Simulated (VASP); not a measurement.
Level of theory: HSE06 screened hybrid, VASP's PBE PAW potentials (set 64) (plane waves; VASP).

The input files of a VASP run:

KPOINTS:
```
kpoints
0
G
  1 1 1
0 0 0
```

POSCAR:
```
SbSi63
1
   10.9370747000     0.0000000000     0.0000000000
    0.0000000000    10.9370747000     0.0000000000
    0.0000000000     0.0000000000    10.9370747000
Si Sb
63 1
Direct
  0.4999701741   0.0000381240   0.0000270117
  0.6252783345   0.1241213213   0.1244184547
  0.7501274705   0.2496672542   0.0000874073
  0.8760214696   0.3747520913   0.1243073231
  0.7500921473   0.9999599858   0.2498575157
  0.8761126424   0.1241398913   0.3747857436
  0.9999384981   0.9998655645   0.9997528351
  0.1251182182   0.1251213533   0.1252050204
  0.2499795381   0.2498832979   0.0000036310
  0.3751670426   0.3751379130   0.1246623037
  0.4999397817   0.4998347451   0.9999829752
  0.6250351066   0.6250700589   0.1242667882
  0.7500877545   0.7500652491   0.9997715203
  0.8749728116   0.8750141055   0.1252189658
  0.2499732858   0.0001412098   0.2498862755
  0.3752319946   0.1246579161   0.3752548150
  0.4989553152   0.2476053701   0.2475074877
  0.6356224595   0.3652386005   0.3652148726
  0.7528693019   0.5016168576   0.2471799421
  0.8758656876   0.6252245792   0.3753527865
  0.4999469432   0.9999739289   0.4997663874
  0.6249310638   0.1243419967   0.6250627369
  0.7528609545   0.2471867975   0.5013561630
  0.8759958970   0.3750250286   0.6251874990
  0.7500257540   0.9999502008   0.7499422541
  0.8749685724   0.1251321512   0.8750473775
  0.9998040734   0.4999257757   0.0001694636
  0.1240154018   0.6253481957   0.1242893142
  0.2497406675   0.7501852257   0.0001189209
  0.3747205938   0.8762655404   0.1242549436
  0.0000607511   0.2499082024   0.2498150132
  0.1244808223   0.3751893073   0.3751860699
  0.2473907115   0.4987024273   0.2472296052
  0.3648377472   0.6357561281   0.3648498691
  0.5015950944   0.7529318216   0.2469949470
  0.6251477477   0.8758046990   0.3753634209
  0.9997556869   0.9998775560   0.4998109131
  0.1239338542   0.1239091207   0.6254216638
  0.2471822232   0.2472627196   0.4987375358
  0.3637825116   0.3644476943   0.6366706869
  0.6355070342   0.6353677742   0.6363544051
  0.7524565901   0.7523831512   0.4989102600
  0.8758814161   0.8760891200   0.6254227217
  0.2498839360   0.9999989981   0.7499915593
  0.3747078824   0.1239913797   0.8763506797
  0.5013290576   0.2470970633   0.7528937282
  0.6250685339   0.3749406726   0.8761722176
  0.7530105705   0.4982717522   0.7530469164
  0.8762452183   0.6254477896   0.8763222009
  0.0000338950   0.7501321856   0.2498228650
  0.1240365116   0.8763207057   0.3748258417
  0.9999892627   0.4998862871   0.4997672452
  0.1240894003   0.6251934820   0.6250063045
  0.2471115590   0.7529453827   0.5012752623
  0.3751064034   0.8759241775   0.6251235539
  0.0001119708   0.2497637686   0.7500575891
  0.1237881252   0.3747374165   0.8765820899
  0.2466530377   0.5017606889   0.7532822668
  0.3750714642   0.6252483297   0.8762925967
  0.4985512269   0.7528877433   0.7529438064
  0.6253800066   0.8763359559   0.8763340577
  0.9998373236   0.7501375350   0.7499314655
  0.1251283703   0.8750111541   0.8750486331
  0.4993250979   0.4999114806   0.5009292730
```

**INCAR**
```
! general
SYSTEM    =  SbSi63
PREC      =  Normal
ENCUT     =  400
LREAL     =  Auto
LASPH     =  T
ISYM      =  0
NELECT    =  255.0

! electronic loop
EDIFF     =  1E-5
NELM      =  50
NELMIN    =  4
ALGO      =  Normal
LMAXMIX   =  4

! smearing
ISMEAR    =  0
SIGMA     =  0.05

! functional
GGA       =  PE
LHFCALC   =  T
AEXX      =  0.25
HFSCREEN  =  0.2
PRECFOCK  =  Fast

! spin
ISPIN     =  2
MAGMOM    =  64*0.0156
NUPDOWN   =  1

! ions
ISIF      =  0

! output
LWAVE     =  F
LCHARG    =  F
LORBIT    =  10
```

POTCAR, in this order: Si Sb (PBE.64 set). Program: vasp_gam. Read from the step before: WAVECAR.

What VASP printed:

File OSZICAR:
```
       N       E                     dE             d eps       ncg     rms          rms(c)
DAV:   1    -0.406676743118E+03   -0.40668E+03   -0.14246E+01   648   0.846E+00    0.255E+01
DAV:   2    -0.406817810721E+03   -0.14107E+00   -0.41499E-01   702   0.155E+00    0.182E+01
DAV:   3    -0.406809429441E+03    0.83813E-02   -0.22381E-02   747   0.292E-01    0.114E+01
DAV:   4    -0.406802776849E+03    0.66526E-02   -0.38997E-03   720   0.124E-01    0.674E+00
DAV:   5    -0.406800487407E+03    0.22894E-02   -0.11109E-03   711   0.662E-02    0.396E+00
DAV:   6    -0.406799735122E+03    0.75228E-03   -0.31989E-04   720   0.354E-02    0.232E+00
DAV:   7    -0.406799495166E+03    0.23996E-03   -0.10045E-04   702   0.192E-02    0.136E+00
DAV:   8    -0.406799423080E+03    0.72086E-04   -0.38771E-05   495   0.111E-02    0.798E-01
DAV:   9    -0.406799406298E+03    0.16782E-04   -0.21548E-05   360   0.759E-03    0.467E-01
DAV:  10    -0.406799405623E+03    0.67536E-06   -0.13074E-05   360   0.509E-03
   1 F= -.40679941E+03 E0= -.40679936E+03  d E =-.852098E-04  mag=     1.0000
```

File OUTCAR:
```
------------------------ aborting loop because EDIFF is reached ----------------------------------------
  volume of cell :     1308.29
      direct lattice vectors                 reciprocal lattice vectors
    10.937074700  0.000000000  0.000000000     0.091432127  0.000000000  0.000000000
     0.000000000 10.937074700  0.000000000     0.000000000  0.091432127  0.000000000
     0.000000000  0.000000000 10.937074700     0.000000000  0.000000000  0.091432127
 POSITION                                       TOTAL-FORCE (eV/Angst)
 -----------------------------------------------------------------------------------
      5.46821      0.00042      0.00030        -0.080327     -0.068594     -0.091885
      6.83872      1.35752      1.36077         0.090763      0.066836      0.095221
      8.20420      2.73063      0.00096        -0.062312     -0.075488     -0.111242
      9.58111      4.09869      1.35956         0.072027      0.061043      0.098441
      8.20381     10.93664      2.73271        -0.055746     -0.082012     -0.108975
      9.58211      1.35773      4.09906         0.080508      0.060650      0.091563
     10.93640     10.93560     10.93437        -0.071173     -0.066188     -0.098188
      1.36843      1.36846      1.36938         0.063265      0.062276      0.088128
      2.73404      2.73299      0.00004        -0.089105     -0.078019     -0.086015
      4.10323      4.10291      1.36344         0.067011      0.057321      0.084565
      5.46788      5.46673     10.93689        -0.070415     -0.064257     -0.091850
      6.83606      6.83644      1.35912         0.079696      0.072974      0.094645
      8.20377      8.20352     10.93458        -0.059913     -0.052127     -0.082420
      9.56964      9.57009      1.36953         0.082843      0.078276      0.088045
      2.73398      0.00154      2.73302        -0.084560     -0.057476     -0.105824
      4.10394      1.36339      4.10419         0.060228      0.054913      0.089898
      5.45711      2.70808      2.70701        -0.067363     -0.071829     -0.097204
      6.95185      3.99464      3.99438        -0.035660      0.143146      0.185768
      8.23419      5.48622      2.70343        -0.073138     -0.095416     -0.091447
      9.57941      6.83813      4.10526         0.073603      0.059360      0.087461
      5.46796     10.93679      5.46598        -0.068506     -0.061014     -0.092435
      6.83492      1.35994      6.83636         0.071756      0.064630      0.100453
      8.23410      2.70350      5.48337        -0.066914     -0.064182     -0.129628
      9.58083      4.10168      6.83772         0.074698      0.069084      0.098004
      8.20309     10.93653      8.20217        -0.063936     -0.051990     -0.084646
      9.56960      1.36858      9.57046         0.085246      0.054983      0.111128
     10.93493      5.46773      0.00185        -0.070274     -0.073792     -0.094231
      1.35637      6.83948      1.35936         0.069322      0.084246      0.098048
      2.73143      8.20483      0.00130        -0.078118     -0.058990     -0.112273
      4.09835      9.58378      1.35899         0.066574      0.075344      0.091927
      0.00066      2.73326      2.73225        -0.062656     -0.080976     -0.107016
      1.36146      4.10347      4.10344         0.055950      0.057016      0.089635
      2.70573      5.45435      2.70397        -0.067971     -0.046408     -0.087141
      3.99026      6.95331      3.99039         0.141184     -0.028540      0.174987
      5.48598      8.23487      2.70140        -0.105047     -0.069325     -0.087845
      6.83729      9.57874      4.10538         0.064697      0.071446      0.087376
     10.93440     10.93574      5.46647        -0.070860     -0.065519     -0.109614
      1.35547      1.35520      6.84028         0.065301      0.064031      0.116977
      2.70345      2.70433      5.45473        -0.072188     -0.069087     -0.080764
      3.97872      3.98599      6.96331         0.171551      0.162307     -0.031694
      6.95059      6.94906      6.95986        -0.036983     -0.040298     -0.022962
      8.22967      8.22887      5.45662        -0.058569     -0.053600     -0.078494
      9.57958      9.58185      6.84030         0.083423      0.079539      0.118035
      2.73300     10.93706      8.20271        -0.085069     -0.082581     -0.084708
      4.09821      1.35610      9.58471         0.071254      0.064146      0.104661
      5.48307      2.70252      8.23445        -0.102162     -0.077204     -0.086731
      6.83642      4.10075      9.58276         0.066979      0.066909      0.096028
      8.23573      5.44964      8.23613        -0.066744     -0.021850     -0.095920
      9.58356      6.84057      9.58440         0.078430      0.069877      0.103938
      0.00037      8.20425      2.73233        -0.084023     -0.053248     -0.104509
      1.35660      9.58439      4.09950         0.059818      0.076413      0.088903
     10.93696      5.46729      5.46599        -0.065941     -0.065596     -0.089186
      1.35718      6.83779      6.83574         0.074187      0.062599      0.108698
      2.70268      8.23502      5.48248        -0.065964     -0.067416     -0.130394
      4.10257      9.58005      6.83702         0.074231      0.071149      0.101145
      0.00122      2.73168      8.20344        -0.086244     -0.077386     -0.086944
      1.35388      4.09853      9.58724         0.067098      0.068959      0.102470
      2.69766      5.48779      8.23870        -0.071995     -0.109211     -0.092951
      4.10218      6.83839      9.58408         0.067999      0.059032      0.092909
      5.45269      8.23439      8.23500        -0.036520     -0.059761     -0.088196
      6.83983      9.58455      9.58453         0.078887      0.073150      0.105290
     10.93530      8.20431      8.20206        -0.057331     -0.056423     -0.085208
      1.36854      9.57006      9.57047         0.059151      0.077924      0.105793
      5.46116      5.46757      5.47870        -0.023957     -0.043775     -0.071604
 -----------------------------------------------------------------------------------
    total drift:                               -0.031806     -0.004400      0.012712
  FREE ENERGIE OF THE ION-ELECTRON SYSTEM (eV)
  ---------------------------------------------------
  free  energy   TOTEN  =      -406.7994056227 eV

  energy  without entropy=     -406.7993204128  energy(sigma->0) =     -406.79936302

  exchange ACFDT corr.  =         0.00000000  see jH, gK, PRB 81, 115126

 total charge

# of ion       s       p       d       tot
------------------------------------------
    1        0.748   0.966   0.000   1.714
    2        0.748   0.961   0.000   1.709
    3        0.747   0.957   0.000   1.704
    4        0.748   0.962   0.000   1.709
    5        0.747   0.957   0.000   1.704
    6        0.748   0.962   0.000   1.709
    7        0.747   0.955   0.000   1.702
    8        0.747   0.956   0.000   1.703
    9        0.747   0.957   0.000   1.704
   10        0.747   0.959   0.000   1.706
   11        0.747   0.960   0.000   1.708
   12        0.747   0.959   0.000   1.706
   13        0.747   0.957   0.000   1.704
   14        0.747   0.956   0.000   1.703
   15        0.747   0.957   0.000   1.704
   16        0.747   0.958   0.000   1.705
   17        0.748   0.963   0.000   1.711
   18        0.760   0.936   0.000   1.696
   19        0.748   0.962   0.000   1.710
   20        0.747   0.959   0.000   1.706
   21        0.747   0.960   0.000   1.708
   22        0.747   0.958   0.000   1.705
   23        0.748   0.962   0.000   1.710
   24        0.747   0.959   0.000   1.706
...
```
(Selected blocks of OUTCAR.)

The cell is charged, with a uniform compensating background. The supercell is sampled at Γ alone, which is coarse: total energies, pressure and levels can be off, energies of defects by several tenths of an eV.

The cell is a supercell with a defect, built from Si (diamond): Sb_Si, charge +2. Sb is a shallow donor, so only the first electron removed is the donor's. The second leaves a hole in silicon's valence band, spread over the whole supercell, and not a +2 state localized on Sb. The cell's shape comes from a PBE relaxation.
